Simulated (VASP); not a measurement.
# MoPbO4 (Wulfenite) with r2SCAN: from relaxation to properties, part 2 of 6

What structure does MoPbO4 (Wulfenite) take at this level, and what are its properties? The start is a cell from a database of measured crystal structures.

VASP 6.6.1; r2SCAN; plane waves and PAW (Mo_sv, Pb_d, O).

So far, gap on the k-mesh (eV): step 2 (relaxing cell and atoms (r2SCAN)) 3.03.

## 3. Single point with fields (r2SCAN)

A single point on the relaxed cell gives a clean self-consistent state, with density, ELF and potential written out.

The input, INCAR:

```
SYSTEM = MoPbO4
PREC = Accurate
ENCUT = 520
EDIFF = 1E-06
NELM = 100
ISMEAR = 0
SIGMA = 0.05
LREAL = .FALSE.
ALGO = Normal
METAGGA = R2SCAN
LASPH = .TRUE.
NBANDS = 64
LORBIT = 11
LWAVE = .FALSE.
LCHARG = .TRUE.
ISIF = 2
LELF = .TRUE.
LVHAR = .TRUE.
```

The input, POSCAR:

```
MoPbO4
1.0
   -5.4603614014      0.0000001800      0.0000000000
    0.0000001800      5.4603614014      0.0000000000
    2.7301806107     -2.7301807907     -6.0222134900
Mo Pb O
2 2 8
Direct
    0.2500000000      0.7500000000      0.5000000000
    0.5000000000      0.5000000000      0.0000000000
    0.7500000000      0.2500000000      0.5000000000
    0.0000000000      0.0000000000      0.0000000000
    0.0980780785      0.6926512523      0.6631962779
    0.4426512523      0.8151181994      0.1631962779
    0.5651181994      0.9705450256      0.6631962779
    0.7205450256      0.3480780785      0.1631962779
    0.6519219215      0.5573487477      0.8368037221
    0.3073487477      0.4348818006      0.3368037221
    0.1848818006      0.2794549744      0.8368037221
    0.0294549744      0.9019219215      0.3368037221
```

The input, KPOINTS:

```
Automatic mesh
0
Gamma
5 5 5
0 0 0
```

Potentials, in the order of the species: Mo_sv, Pb_d and O (PBE family, release 64).

Started as:

```sh
$ mpirun -np 8 vasp_std
```

Output:

```text
[banner, memory and clock lines left out]
running    8 mpi-ranks, on    1 nodes
 distrk:  each k-point on    8 cores,    1 groups
 distr:  one band on    1 cores,    8 groups

 POSCAR found type information on POSCAR MoPbO
 POSCAR found :  3 types and      12 ions
 [... a notice as in an earlier step ...]

 [... a notice as in an earlier step ...]

 LDA part: xc-table for (None), standard interpolation
 POSCAR, INCAR and KPOINTS ok, starting setup
 FFT: planning ... GRIDC
 FFT: planning ... GRID_SOFT
 FFT: planning ... GRID
 WAVECAR not read
 entering main loop
       N       E                     dE             d eps       ncg     rms          rms(c)
DAV:   1     0.130939487837E+04    0.13094E+04   -0.54987E+04  2744   0.183E+03
DAV:   2    -0.663978830774E+02   -0.13758E+04   -0.13114E+04  2968   0.539E+02
DAV:   3    -0.280115112901E+03   -0.21372E+03   -0.20702E+03  3368   0.225E+02
DAV:   4    -0.292548786387E+03   -0.12434E+02   -0.12356E+02  3608   0.585E+01
DAV:   5    -0.292942046703E+03   -0.39326E+00   -0.39239E+00  3656   0.951E+00    0.906E+01
DAV:   6    -0.236672453079E+03    0.56270E+02   -0.99467E+01  3640   0.592E+01    0.116E+01
DAV:   7    -0.236690895162E+03   -0.18442E-01   -0.20912E+01  3032   0.238E+01    0.175E+01
DAV:   8    -0.236284840366E+03    0.40605E+00   -0.20115E+00  3592   0.847E+00    0.556E+00
DAV:   9    -0.236366920174E+03   -0.82080E-01   -0.33251E-01  3120   0.332E+00    0.216E+00
DAV:  10    -0.236362770171E+03    0.41500E-02   -0.36206E-02  3848   0.119E+00    0.357E-01
DAV:  11    -0.236364713386E+03   -0.19432E-02   -0.41006E-03  3616   0.415E-01    0.160E-01
DAV:  12    -0.236364795373E+03   -0.81987E-04   -0.59357E-04  3512   0.146E-01    0.561E-02
DAV:  13    -0.236364773936E+03    0.21437E-04   -0.70969E-05  3904   0.498E-02    0.118E-02
DAV:  14    -0.236364774657E+03   -0.72084E-06   -0.86033E-06  3112   0.148E-02
   1 F= -.23636477E+03 E0= -.23636477E+03  d E =-.525687E-14
```

It took 3.4 min on 8 MPI ranks of Intel Xeon Platinum 8488C (Sapphire Rapids), shared host; peak memory 1.6 GiB; 27 min of CPU time.

From OUTCAR (step 3):

```text
  LATTYP: Found a body centered tetragonal cell.
 ALAT       =     5.4603614014
 C/A-ratio  =     2.2057930043

 Found     21 irreducible k-points:

   dimension x,y,z NGX =    42 NGY =   42 NGZ =   54
   dimension x,y,z NGXF=    84 NGYF=   84 NGZF=  108

   ENCUT  =  520.0 eV  38.22 Ry    6.18 a.u.  10.15 10.15 13.30*2*pi/ulx,y,z

   NELECT =     104.0000    total number of electrons

 E-fermi :   3.5617

 k-point     1 :       0.0000    0.0000    0.0000
  band No.  band energies     occupation
    ...
     48       2.0141      2.00000
     49       2.3616      2.00000
     50       2.4261      2.00000
     51       2.4261      2.00000
     52       2.5170      2.00000
     53       6.5767      0.00000
     54       6.9791      0.00000
     55       7.2662      0.00000
     56       7.4775      0.00000
     57       8.7335      0.00000
    ...

 k-point     2 :       0.2000    0.0000    0.0000
  band No.  band energies     occupation
    ...
     48       2.1334      2.00000
     49       2.2311      2.00000
     50       2.3154      2.00000
     51       2.3770      2.00000
     52       2.6459      2.00000
     53       6.6072      0.00000
     54       6.9676      0.00000
     55       7.1451      0.00000
     56       7.2118      0.00000
     57       8.3543      0.00000
    ...

  Total        0.0007047      0.0007047      0.0765796      0.0000007      0.0000000     -0.0000000
  in kB        0.0062878      0.0062878      0.6833208      0.0000058      0.0000000     -0.0000000
  external PRESSURE =       0.2319655 kB  Pullay stress =       0.0000000 kB

  energy-cutoff  :      520.00
  volume of cell :      179.56
      direct lattice vectors                 reciprocal lattice vectors
    -5.460361401  0.000000180  0.000000000    -0.183138061  0.000000006 -0.083025951
     0.000000180  5.460361401  0.000000000     0.000000006  0.183138061 -0.083025951
     2.730180611 -2.730180791 -6.022213490     0.000000000  0.000000000 -0.166051901

 POSITION                                       TOTAL-FORCE (eV/Angst)
 -----------------------------------------------------------------------------------
      0.00000      2.73018     -3.01111         0.000000     -0.000000      0.000000
     -2.73018      2.73018      0.00000         0.000000     -0.000000      0.000000
     -2.73018      0.00000     -3.01111         0.000000     -0.000000      0.000000
      0.00000      0.00000      0.00000         0.000000     -0.000000      0.000000
      1.27510      1.97148     -3.99391        -0.001388     -0.005100     -0.001460
     -1.97148      4.00528     -0.98280         0.005100     -0.001388     -0.001460
     -1.27510      3.48888     -3.99391         0.001388      0.005100     -0.001460
     -3.48888      1.45508     -0.98280        -0.005100      0.001388     -0.001460
     -1.27510      0.75870     -5.03941         0.001388      0.005100      0.001460
     -0.75870      1.45508     -2.02830        -0.005100      0.001388      0.001460
      1.27510     -0.75870     -5.03941        -0.001388     -0.005100      0.001460
      0.75870      4.00528     -2.02830         0.005100     -0.001388      0.001460
 -----------------------------------------------------------------------------------
    total drift:                               -0.000000     -0.000000      0.000000

  FREE ENERGIE OF THE ION-ELECTRON SYSTEM (eV)
  ---------------------------------------------------
  free  energy   TOTEN  =      -236.3647746571 eV

  energy  without entropy=     -236.3647746571  energy(sigma->0) =     -236.36477466

 total charge
# of ion       s       p       d       tot
------------------------------------------
    1        2.443   6.350   3.955  12.747
    2        2.443   6.350   3.955  12.747
    3        1.534   0.294   9.859  11.687
    4        1.534   0.294   9.859  11.687
    5        1.591   3.448   0.000   5.039
    6        1.591   3.448   0.000   5.039
    7        1.591   3.448   0.000   5.039
    8        1.591   3.448   0.000   5.039
    9        1.591   3.448   0.000   5.039
   10        1.591   3.448   0.000   5.039
   11        1.591   3.448   0.000   5.039
   12        1.591   3.448   0.000   5.039
--------------------------------------------------
tot         20.680  40.873  27.627  89.179

[... 3 parts as in an earlier step ...]

[... 7 further parts left out ...]
```

This step gave:

```
SCF cycles                     : 14
free energy (TOTEN)            : -236.3648 eV
Fermi energy                   : 3.562 eV
pressure                       : 0.02320 GPa
least direct gap on the k-mesh : 3.186 eV
```

Valence electrons inside each PAW sphere by angular momentum. Sphere charges, by row:

```
atom  s (e)  p (e)  d (e)  tot (e)
 Mo1  2.443   6.35  3.955    12.75
 Mo2  2.443   6.35  3.955    12.75
 Pb3  1.534  0.294  9.859    11.69
 Pb4  1.534  0.294  9.859    11.69
  O5  1.591  3.448      0    5.039
  O6  1.591  3.448      0    5.039
  O7  1.591  3.448      0    5.039
  O8  1.591  3.448      0    5.039
  O9  1.591  3.448      0    5.039
 O10  1.591  3.448      0    5.039
 O11  1.591  3.448      0    5.039
 O12  1.591  3.448      0    5.039
```

ELF in the ac plane of the conventional cell at fractional y = 0.000, with atoms of Mo and Pb within 0.2 Å of it. It is the smooth field of the valence electrons, not physical close to the nuclei.

Values, 24 rows by 15 columns, each cell a mean:
```
0.21 0.30 0.47 0.31 0.09 0.04 0.02 0.01 0.02 0.03 0.05 0.20 0.44 0.40 0.22
0.46 0.46 0.34 0.14 0.05 0.06 0.04 0.02 0.03 0.05 0.05 0.08 0.25 0.43 0.47
0.19 0.15 0.08 0.03 0.03 0.04 0.05 0.05 0.05 0.05 0.04 0.03 0.05 0.12 0.18
0.03 0.04 0.05 0.03 0.05 0.15 0.27 0.33 0.31 0.20 0.09 0.03 0.04 0.05 0.03
0.02 0.04 0.05 0.06 0.21 0.43 0.45 0.38 0.41 0.47 0.32 0.10 0.05 0.05 0.03
0.01 0.02 0.03 0.11 0.36 0.46 0.24 0.34 0.23 0.37 0.45 0.21 0.05 0.02 0.01
0.01 0.01 0.02 0.10 0.32 0.46 0.29 0.21 0.22 0.41 0.42 0.18 0.04 0.01 0.01
0.02 0.04 0.07 0.08 0.12 0.29 0.44 0.46 0.45 0.37 0.18 0.09 0.08 0.05 0.02
0.08 0.23 0.42 0.48 0.36 0.17 0.13 0.19 0.16 0.13 0.27 0.45 0.47 0.33 0.13
0.13 0.28 0.60 0.75 0.73 0.52 0.18 0.04 0.08 0.36 0.67 0.76 0.69 0.42 0.17
0.60 0.44 0.41 0.65 0.72 0.57 0.23 0.03 0.10 0.43 0.67 0.71 0.51 0.38 0.55
0.49 0.66 0.41 0.27 0.37 0.28 0.10 0.01 0.04 0.20 0.36 0.33 0.29 0.60 0.59
0.63 0.70 0.38 0.10 0.07 0.04 0.01 0.01 0.01 0.03 0.06 0.08 0.21 0.61 0.68
0.43 0.30 0.16 0.11 0.06 0.02 0.02 0.02 0.02 0.02 0.04 0.09 0.13 0.22 0.39
0.09 0.13 0.14 0.08 0.05 0.08 0.09 0.07 0.08 0.09 0.06 0.06 0.12 0.14 0.10
0.05 0.05 0.04 0.05 0.11 0.15 0.13 0.12 0.12 0.14 0.14 0.07 0.04 0.05 0.05
0.01 0.01 0.02 0.06 0.10 0.22 0.49 0.62 0.57 0.34 0.13 0.08 0.04 0.02 0.01
0.01 0.03 0.09 0.12 0.13 0.45 0.69 0.49 0.62 0.63 0.22 0.12 0.11 0.05 0.01
0.02 0.16 0.42 0.53 0.39 0.39 0.65 0.62 0.66 0.52 0.33 0.49 0.49 0.28 0.06
0.04 0.26 0.61 0.75 0.71 0.46 0.33 0.42 0.37 0.36 0.62 0.76 0.70 0.43 0.09
0.05 0.14 0.43 0.67 0.70 0.58 0.29 0.10 0.17 0.46 0.67 0.70 0.56 0.25 0.07
0.32 0.22 0.14 0.21 0.31 0.28 0.15 0.05 0.09 0.23 0.32 0.26 0.15 0.17 0.29
0.37 0.44 0.38 0.17 0.06 0.03 0.02 0.01 0.01 0.02 0.04 0.10 0.28 0.44 0.40
0.35 0.25 0.46 0.35 0.11 0.02 0.01 0.01 0.01 0.01 0.05 0.23 0.45 0.35 0.23
```
Columns run along a (5.5 Å), rows up along c (12.0 Å), edges of the conventional cell, whose origin can differ from the input's. Atoms in or near the plane, at fractional coordinates: Mo at (0.00, 0.50), Mo at (0.50, 0.25), Pb at (0.00, 0.00), Pb at (0.50, 0.75).

Valence density in the ac plane of the conventional cell at fractional y = 0.000, with atoms of Mo and Pb within 0.2 Å of it. It is the smooth field of the valence electrons, not physical close to the nuclei.

Ten even steps from '_' (0.0 e/Å³) to '@' (7.2 e/Å³), each cell a mean:
```
%%==..____________________--##
::..________________________..
______________________________
______________________________
____________::----..__________
__________::**@@%%--__________
__________..++%%**--__________
____________..::..____________
______________________________
______..______________..______
--::....________________....--
@@**..__________________..==%%
%%++..____________________--##
....________________________..
______________________________
______________________________
____________::----..__________
__________::**@@%%--__________
__________..++%%##--__________
________................______
______________________________
______________________________
--::______________________..--
@@++..____________________--%%
```
Columns run along a (5.5 Å), rows up along c (12.0 Å), edges of the conventional cell, whose origin can differ from the input's. Atoms in or near the plane, at fractional coordinates: Mo at (0.00, 0.50), Mo at (0.50, 0.25), Pb at (0.00, 0.00), Pb at (0.50, 0.75).

Electrostatic potential energy in the ac plane of the conventional cell at fractional y = 0.000, with atoms of Mo and Pb within 0.2 Å of it. With pseudopotentials it is smooth inside the atoms' cores, unlike the true potential.

Values in eV, 24 rows by 15 columns, each cell a mean:
```
-73 -63 -29  -3   3   5   6   6   6   5   4   0 -14 -50 -71
-35 -22  -6   1   4   5   6   6   6   5   5   3  -2 -14 -31
  0   1   2   4   4   4   4   4   4   4   4   4   3   1   0
  5   5   5   4   3   1  -3  -6  -5  -1   2   4   5   5   5
  6   6   5   3  -1 -14 -39 -54 -48 -25  -4   2   5   6   6
  6   6   5   2  -5 -37 -69 -73 -73 -55 -16   0   4   5   6
  6   6   5   2  -4 -31 -64 -73 -71 -48 -13   1   4   5   6
  6   6   5   4   1  -6 -23 -35 -30 -13  -1   3   5   6   6
  4   4   5   4   4   3   1   0   0   2   3   4   5   5   4
 -6  -2   0   1   3   5   5   5   5   5   4   2   1  -1  -5
-46 -34 -13  -1   3   5   6   6   6   6   4   1  -6 -24 -42
-69 -58 -31  -4   3   5   6   6   6   6   5   0 -17 -48 -66
-65 -53 -27  -3   3   5   6   6   6   6   5   1 -14 -43 -61
-32 -21  -6   1   4   5   6   6   6   6   5   3  -2 -14 -28
  0   1   3   5   5   5   4   4   4   5   5   5   4   2   0
  5   5   5   5   4   1  -3  -6  -5   0   3   5   5   5   5
  6   6   5   4   0 -14 -35 -46 -42 -24  -4   2   5   6   6
  6   6   5   3  -5 -33 -59 -70 -65 -46 -15   1   5   6   6
  6   6   5   3  -4 -28 -54 -65 -61 -41 -12   1   5   6   6
  6   6   5   2  -1  -7 -22 -32 -28 -13  -2   1   4   6   6
  4   4   4   3   3   2   1   0   0   2   2   3   4   4   4
 -6  -2   1   4   5   5   5   5   5   5   5   4   2  -1  -5
-54 -38 -13   0   4   5   6   6   6   6   5   2  -5 -26 -49
-73 -68 -35  -4   2   5   6   6   6   5   4   0 -18 -57 -73
```
Columns run along a (5.5 Å; values clipped at the 3rd and 97th percentile), rows up along c (12.0 Å), edges of the conventional cell, whose origin can differ from the input's. Atoms in or near the plane, at fractional coordinates: Mo at (0.00, 0.50), Mo at (0.50, 0.25), Pb at (0.00, 0.00), Pb at (0.50, 0.75).

In this run the pressure is 0.02 GPa, small enough to go on.

(Continued in part 3 of 6.)

[Lines on the potential files, build, host, timing and source positions are cut from VASP's logs without a mark.]

[Logs are printed without paths, hosts, clocks, repeated set-up lines and the standing remarks that a program may print on its own settings, such as how far it seeks lower states.]

[Hosts, paths, dates, database ids (printed as entryN), source tags and the programs' standing remarks are cut or masked in the printed files.]

[A measured line is paired with the nearest computed mode of its activity, which favours agreement.]

[In band tables of VASP the shares of atoms and orbitals are scaled to a sum of 1 inside the atoms' spheres.]
